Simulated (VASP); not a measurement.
Method: PBE GGA, VASP's PBE PAW potentials (set 64) (plane waves; VASP).

VASP input:

### KPOINTS
```
Automatic mesh
0
Gamma
9 6 1
0 0 0
```

File POSCAR:
```
NbC(110) slab
1
    3.1696792334     0.0000000000     0.0000000000
    0.0000000000     4.4826038027    -0.0000000000
   -0.0000000000    -0.0000000000    24.5513333429
Nb C
6 6
Direct
  0.0000000000   0.0000000000   0.3386200000
  0.5000000000   0.5000000000   0.4031720000
  0.0000000000   0.0000000000   0.4677240000
  0.5000000000   0.5000000000   0.5322760000
  0.0000000000   0.0000000000   0.5968280000
  0.5000000000   0.5000000000   0.6613800000
  0.5000000000   0.0000000000   0.4031720000
  0.0000000000   0.5000000000   0.3386200000
  0.5000000000   0.0000000000   0.5322760000
  0.0000000000   0.5000000000   0.4677240000
  0.5000000000   0.0000000000   0.6613800000
  0.0000000000   0.5000000000   0.5968280000
```

INCAR:
```
! general
SYSTEM  = NbC(110) slab
PREC    = Normal
ENCUT   = 450
LREAL   = .False.   ! projection in real space or not
LASPH   = .True.   ! aspherical one-centre terms

! electronic loop
EDIFF   = 1E-5
NELM    = 100
NELMIN  = 4
ALGO    = Normal   ! blocked Davidson
LMAXMIX = 4   ! l cut-off of mixed one-centre charges

! smearing
ISMEAR  = 1   ! Methfessel-Paxton
SIGMA   = 0.1   ! width (eV)

! functional
GGA     = PE

! ions
IBRION  = 2
NSW     = 50
ISIF    = 2   ! forces and stress, cell fixed
EDIFFG  = -0.03   ! ionic stop

! output
LWAVE   = .True.
LCHARG  = .False.

! other
LDIPOL  = .True.
IDIPOL  = 3
DIPOL   = 0.5 0.5 0.5
```

POTCAR, in this order: Nb_sv C (PBE.64 set). Program: vasp_std.

Output of the run:

**OUTCAR**
```
 ion  position               nearest neighbor table
   1  0.000  0.000  0.339-   7 2.24   7 2.24   8 2.24   8 2.24
   2  0.500  0.500  0.403-   8 2.24  10 2.24   8 2.24  10 2.24   7 2.24   7 2.24
   3  0.000  0.000  0.468-   7 2.24   7 2.24   9 2.24   9 2.24  10 2.24  10 2.24
   4  0.500  0.500  0.532-  12 2.24  12 2.24  10 2.24  10 2.24   9 2.24   9 2.24
   5  0.000  0.000  0.597-   9 2.24  11 2.24   9 2.24  11 2.24  12 2.24  12 2.24
   6  0.500  0.500  0.661-  12 2.24  12 2.24  11 2.24  11 2.24
   7  0.500  0.000  0.403-   1 2.24   3 2.24   1 2.24   3 2.24   2 2.24   2 2.24
   8  0.000  0.500  0.339-   2 2.24   2 2.24   1 2.24   1 2.24
   9  0.500  0.000  0.532-   5 2.24   5 2.24   3 2.24   3 2.24   4 2.24   4 2.24
  10  0.000  0.500  0.468-   2 2.24   2 2.24   4 2.24   4 2.24   3 2.24   3 2.24
  11  0.500  0.000  0.661-   5 2.24   5 2.24   6 2.24   6 2.24
  12  0.000  0.500  0.597-   4 2.24   6 2.24   4 2.24   6 2.24   5 2.24   5 2.24
  LATTYP: Found a simple orthorhombic cell.
 ALAT       =     3.1696792334
 B/A-ratio  =     1.4142137020
 C/A-ratio  =     7.7456838800
 Subroutine PRICEL returns:
 Original cell was already a primitive cell.
 Subroutine GETGRP returns: Found  8 space group operations
The static configuration has the point symmetry C_2v.
 The point group associated with its full space group is D_2h.
The dynamic configuration has the point symmetry C_2v.
 Subroutine INISYM returns: Found  8 space group operations
 Subroutine IBZKPT returns following result:
...
```

OSZICAR:
```
...
DAV:  15    -0.117175249508E+03   -0.62555E-03   -0.15053E-03  3656   0.203E-01    0.399E-02
DAV:  16    -0.117175780124E+03   -0.53062E-03   -0.65553E-04  3288   0.962E-02    0.261E-02
DAV:  17    -0.117176341830E+03   -0.56171E-03   -0.19117E-04  2688   0.450E-02    0.145E-02
DAV:  18    -0.117176663764E+03   -0.32193E-03   -0.73130E-05  2200   0.311E-02    0.108E-02
DAV:  19    -0.117176819355E+03   -0.15559E-03   -0.24367E-05  2128   0.217E-02    0.644E-03
DAV:  20    -0.117176844858E+03   -0.25503E-04   -0.10749E-05  1984   0.137E-02    0.399E-03
DAV:  21    -0.117176895164E+03   -0.50306E-04   -0.15973E-05  2032   0.114E-02    0.617E-03
DAV:  22    -0.117176923164E+03   -0.28000E-04   -0.42967E-06  1944   0.862E-03    0.305E-03
DAV:  23    -0.117176963001E+03   -0.39837E-04   -0.23281E-06  1848   0.670E-03    0.242E-03
DAV:  24    -0.117177005857E+03   -0.42857E-04   -0.51145E-06  1864   0.563E-03    0.220E-03
DAV:  25    -0.117177015344E+03   -0.94863E-05   -0.10865E-06  1792   0.472E-03
   1 F= -.11717702E+03 E0= -.11717672E+03  d E =-.117177E+03
       N       E                     dE             d eps       ncg     rms          rms(c)
DAV:   1    -0.115894665124E+03    0.12823E+01   -0.28411E+02  2729   0.985E+01    0.453E+00
DAV:   2    -0.117981472409E+03   -0.20868E+01   -0.22023E+01  3024   0.249E+01    0.219E+00
DAV:   3    -0.118002744291E+03   -0.21272E-01   -0.12962E+00  4056   0.593E+00    0.133E+00
DAV:   4    -0.118010935554E+03   -0.81913E-02   -0.42491E-01  3720   0.376E+00    0.110E+00
DAV:   5    -0.117987023665E+03    0.23912E-01   -0.20274E-01  3688   0.210E+00    0.414E-01
DAV:   6    -0.117988869864E+03   -0.18462E-02   -0.20262E-02  3176   0.899E-01    0.144E-01
DAV:   7    -0.117988688578E+03    0.18129E-03   -0.38279E-03  3907   0.341E-01    0.954E-02
DAV:   8    -0.117988689760E+03   -0.11825E-05   -0.91227E-04  3456   0.185E-01    0.308E-02
DAV:   9    -0.117988702525E+03   -0.12764E-04   -0.19139E-04  3371   0.704E-02    0.126E-02
DAV:  10    -0.117988711901E+03   -0.93768E-05   -0.23339E-05  2136   0.283E-02
   2 F= -.11798871E+03 E0= -.11798717E+03  d E =-.811697E+00
       N       E                     dE             d eps       ncg     rms          rms(c)
DAV:   1    -0.117988129223E+03    0.57330E-03   -0.19166E-01  2895   0.251E+00    0.104E-01
DAV:   2    -0.117989345540E+03   -0.12163E-02   -0.13128E-02  3304   0.598E-01    0.739E-02
DAV:   3    -0.117989315577E+03    0.29963E-04   -0.10962E-03  3905   0.171E-01    0.442E-02
DAV:   4    -0.117989305024E+03    0.10553E-04   -0.37394E-04  3448   0.111E-01    0.286E-02
DAV:   5    -0.117989299236E+03    0.57877E-05   -0.10880E-04  2736   0.565E-02    0.106E-02
DAV:   6    -0.117989300375E+03   -0.11388E-05   -0.11322E-05  1792   0.218E-02
   3 F= -.11798930E+03 E0= -.11798765E+03  d E =-.812285E+00
       N       E                     dE             d eps       ncg     rms          rms(c)
DAV:   1    -0.117965620691E+03    0.23679E-01   -0.11818E+01  2696   0.201E+01    0.616E-01
DAV:   2    -0.118031011165E+03   -0.65390E-01   -0.71075E-01  3467   0.465E+00    0.402E-01
DAV:   3    -0.118030533072E+03    0.47809E-03   -0.30507E-02  3723   0.868E-01    0.268E-01
DAV:   4    -0.118030794866E+03   -0.26179E-03   -0.72357E-03  3832   0.417E-01    0.193E-01
DAV:   5    -0.118030337403E+03    0.45746E-03   -0.54837E-03  3643   0.425E-01    0.943E-02
DAV:   6    -0.118030278933E+03    0.58471E-04   -0.14705E-03  3736   0.204E-01    0.312E-02
DAV:   7    -0.118030278092E+03    0.84005E-06   -0.18862E-04  3664   0.704E-02    0.197E-02
DAV:   8    -0.118030276129E+03    0.19635E-05   -0.23913E-05  1976   0.412E-02
   4 F= -.11803028E+03 E0= -.11802863E+03  d E =-.409758E-01
       N       E                     dE             d eps       ncg     rms          rms(c)
DAV:   1    -0.118028679305E+03    0.15988E-02   -0.63984E-01  2728   0.466E+00    0.128E-01
DAV:   2    -0.118032181065E+03   -0.35018E-02   -0.38083E-02  3424   0.108E+00    0.933E-02
DAV:   3    -0.118032169179E+03    0.11886E-04   -0.17051E-03  3827   0.211E-01    0.632E-02
DAV:   4    -0.118032185584E+03   -0.16404E-04   -0.52250E-04  3672   0.114E-01    0.495E-02
DAV:   5    -0.118032150737E+03    0.34846E-04   -0.29045E-04  3587   0.102E-01    0.193E-02
DAV:   6    -0.118032153270E+03   -0.25329E-05   -0.55765E-05  2640   0.413E-02
   5 F= -.11803215E+03 E0= -.11803056E+03  d E =-.428529E-01
       N       E                     dE             d eps       ncg     rms          rms(c)
DAV:   1    -0.118032127107E+03    0.23631E-04   -0.84324E-03  2875   0.541E-01    0.155E-02
DAV:   2    -0.118032173961E+03   -0.46855E-04   -0.51659E-04  3416   0.125E-01    0.119E-02
DAV:   3    -0.118032173188E+03    0.77305E-06   -0.19722E-05  2006   0.270E-02    0.788E-03
DAV:   4    -0.118032173714E+03   -0.52628E-06   -0.72223E-06  1632   0.204E-02
   6 F= -.11803217E+03 E0= -.11803059E+03  d E =-.428733E-01
       N       E                     dE             d eps       ncg     rms          rms(c)
DAV:   1    -0.118031344252E+03    0.82894E-03   -0.99405E-01  2681   0.522E+00    0.153E-01
DAV:   2    -0.118035597036E+03   -0.42528E-02   -0.49005E-02  3124   0.114E+00    0.122E-01
DAV:   3    -0.118035670433E+03   -0.73398E-04   -0.26688E-03  4008   0.251E-01    0.908E-02
DAV:   4    -0.118035682786E+03   -0.12353E-04   -0.74570E-04  3680   0.147E-01    0.715E-02
DAV:   5    -0.118035619162E+03    0.63625E-04   -0.52855E-04  3568   0.122E-01    0.152E-02
DAV:   6    -0.118035620294E+03   -0.11320E-05   -0.46477E-05  2672   0.378E-02
   7 F= -.11803562E+03 E0= -.11803398E+03  d E =-.344658E-02
       N       E                     dE             d eps       ncg     rms          rms(c)
DAV:   1    -0.118035570988E+03    0.48174E-04   -0.29211E-02  2770   0.896E-01    0.253E-02
DAV:   2    -0.118035698490E+03   -0.12750E-03   -0.14640E-03  3208   0.197E-01    0.220E-02
DAV:   3    -0.118035699837E+03   -0.13471E-05   -0.67873E-05  3112   0.420E-02    0.171E-02
DAV:   4    -0.118035700372E+03   -0.53455E-06   -0.17114E-05  1888   0.260E-02
   8 F= -.11803570E+03 E0= -.11803406E+03  d E =-.352666E-02
       N       E                     dE             d eps       ncg     rms          rms(c)
DAV:   1    -0.118033736483E+03    0.19634E-02   -0.48181E-01  2676   0.411E+00    0.132E-01
DAV:   2    -0.118036656928E+03   -0.29204E-02   -0.32113E-02  3265   0.969E-01    0.821E-02
DAV:   3    -0.118036633800E+03    0.23128E-04   -0.17184E-03  3720   0.218E-01    0.547E-02
DAV:   4    -0.118036628742E+03    0.50584E-05   -0.50012E-04  3624   0.125E-01    0.412E-02
DAV:   5    -0.118036612882E+03    0.15860E-04   -0.14723E-04  3184   0.784E-02    0.126E-02
DAV:   6    -0.118036614930E+03   -0.20483E-05   -0.21909E-05  2032   0.304E-02
   9 F= -.11803661E+03 E0= -.11803486E+03  d E =-.914558E-03
       N       E                     dE             d eps       ncg     rms          rms(c)
DAV:   1    -0.118036615460E+03   -0.25777E-05   -0.16994E-05  1728   0.286E-02    0.625E-03
DAV:   2    -0.118036616605E+03   -0.11453E-05   -0.43873E-06  1514   0.193E-02    0.316E-03
DAV:   3    -0.118036617320E+03   -0.71439E-06   -0.15003E-06  1483   0.842E-03    0.219E-03
DAV:   4    -0.118036618652E+03   -0.13326E-05   -0.88161E-07  1570   0.798E-03
  10 F= -.11803662E+03 E0= -.11803486E+03  d E =-.918280E-03
       N       E                     dE             d eps       ncg     rms          rms(c)
DAV:   1    -0.118036573221E+03    0.44099E-04   -0.65066E-02  2740   0.143E+00    0.433E-02
DAV:   2    -0.118036847675E+03   -0.27445E-03   -0.31895E-03  3296   0.325E-01    0.315E-02
DAV:   3    -0.118036844588E+03    0.30867E-05   -0.13229E-04  3406   0.594E-02    0.207E-02
DAV:   4    -0.118036842153E+03    0.24348E-05   -0.16158E-05  1928   0.275E-02
  11 F= -.11803684E+03 E0= -.11803511E+03  d E =-.223501E-03
```

### OUTCAR
```
------------------------ aborting loop because EDIFF is reached ----------------------------------------
  FORCE on cell =-STRESS in cart. coord.  units (eV):
  Direction    XX          YY          ZZ          XY          YZ          ZX
  --------------------------------------------------------------------------------------
  Total        3.3041161    -11.6646429     -0.7048892      0.0000000      0.0000000      0.0000000
  in kB       15.1755742    -53.5748887     -3.2375069      0.0000000      0.0000000      0.0000000
  external PRESSURE =     -13.8789405 kB  Pullay stress =       0.0000000 kB
  volume of cell :      348.84
      direct lattice vectors                 reciprocal lattice vectors
     3.169679233  0.000000000  0.000000000     0.315489337  0.000000000  0.000000000
     0.000000000  4.482603803  0.000000000     0.000000000  0.223084628  0.000000000
     0.000000000  0.000000000 24.551333343     0.000000000  0.000000000  0.040730985
 POSITION                                       TOTAL-FORCE (eV/Angst)
 -----------------------------------------------------------------------------------
      0.00000      0.00000      8.49226         0.000000      0.000000      0.003668
      1.58484      2.24130      9.80428         0.000000      0.000000      0.019758
      0.00000      0.00000     11.45606         0.000000      0.000000     -0.004839
      1.58484      2.24130     13.09528         0.000000      0.000000      0.004839
      0.00000      0.00000     14.74705         0.000000      0.000000     -0.019758
      1.58484      2.24130     16.05908         0.000000      0.000000     -0.003668
      1.58484      0.00000      9.86730         0.000000      0.000000      0.012912
      0.00000      2.24130      8.30020         0.000000      0.000000      0.019200
      1.58484      0.00000     13.05882         0.000000      0.000000     -0.006471
      0.00000      2.24130     11.49251         0.000000      0.000000      0.006471
      1.58484      0.00000     16.25114         0.000000      0.000000     -0.019200
      0.00000      2.24130     14.68403         0.000000      0.000000     -0.012912
 -----------------------------------------------------------------------------------
    total drift:                                0.000000      0.000000      0.000000
  FREE ENERGIE OF THE ION-ELECTRON SYSTEM (eV)
  ---------------------------------------------------
  free  energy   TOTEN  =      -118.0368421535 eV

  energy  without entropy=     -118.0316517249  energy(sigma->0) =     -118.03511201

 reached required accuracy - stopping structural energy minimisation
```
(Selected blocks of OUTCAR.)

File CONTCAR:
```
NbC(110) slab
   1.00000000000000
     3.1696792334000001    0.0000000000000000    0.0000000000000000
     0.0000000000000000    4.4826038026999999    0.0000000000000000
     0.0000000000000000    0.0000000000000000   24.5513333429000014
  Nb              C
     6     6
Direct
     0.0000000000000000    0.0000000000000000    0.3458979402287688
     0.5000000000000000    0.5000000000000000    0.3993380692496566
     0.0000000000000000    0.0000000000000000    0.4666164663650996
     0.5000000000000000    0.5000000000000000    0.5333835336349004
     0.0000000000000000    0.0000000000000000    0.6006619307503434
     0.5000000000000000    0.5000000000000000    0.6541020597712310
     0.5000000000000000    0.0000000000000000    0.4019049055671995
     0.0000000000000000    0.5000000000000000    0.3380751874868316
     0.5000000000000000    0.0000000000000000    0.5318987003190478
     0.0000000000000000    0.5000000000000000    0.4681012996809522
     0.5000000000000000    0.0000000000000000    0.6619248125131684
     0.0000000000000000    0.5000000000000000    0.5980950944328004
```

File OUTCAR:
```
 val. band max:        2.3609909921   @ k =   0.2222   0.1667   0.0000

 cond. band min:       2.3958180628   @ k =   0.1111   0.0000   0.0000


 Fermi energy:         2.3749217908

 k-point     1 :       0.0000    0.0000    0.0000
  band No.  band energies     occupation
      1     -53.2667      2.00000
      2     -53.2040      2.00000
      3     -53.0698      2.00000
      4     -53.0681      2.00000
      5     -52.7224      2.00000
      6     -52.7222      2.00000
      7     -29.6354      2.00000
      8     -29.5150      2.00000
      9     -29.4490      2.00000
     10     -29.4469      2.00000
     11     -29.2638      2.00000
     12     -29.2165      2.00000
     13     -29.2043      2.00000
     14     -29.1974      2.00000
     15     -29.1326      2.00000
     16     -29.1012      2.00000
     17     -28.9827      2.00000
     18     -28.9736      2.00000
     19     -28.9405      2.00000
     20     -28.8739      2.00000
     21     -28.6354      2.00000
     22     -28.6351      2.00000
     23     -28.6159      2.00000
     24     -28.6152      2.00000
     25     -10.4677      2.00000
     26      -9.5583      2.00000
     27      -9.1123      2.00000
     28      -8.7109      2.00000
     29      -7.8399      2.00000
     30      -7.5693      2.00000
     31      -3.4567      2.00000
     32      -2.8406      2.00000
     33      -2.2116      2.00000
     34      -1.8927      2.00000
     35      -1.8373      2.00000
     36      -1.8160      2.00000
     37      -1.5935      2.00000
     38      -1.5763      2.00000
     39      -1.3544      2.00000
     40      -0.7097      2.00000
     41      -0.5768      2.00000
     42      -0.3902      2.00000
     43      -0.1802      2.00000
     44       0.3490      2.00000
     45       0.4346      2.00000
     46       1.3746      2.00000
     47       1.4258      2.00000
     48       1.4353      2.00000
     49       1.4742      2.00000
     50       1.8425      2.00000
     51       1.8935      2.00000
...
```

At this cut-off the stress carries a Pulay error, which pulls relaxed volumes low.

The cell is a thin slab with vacuum, built from NbC (rock salt): (110) face.
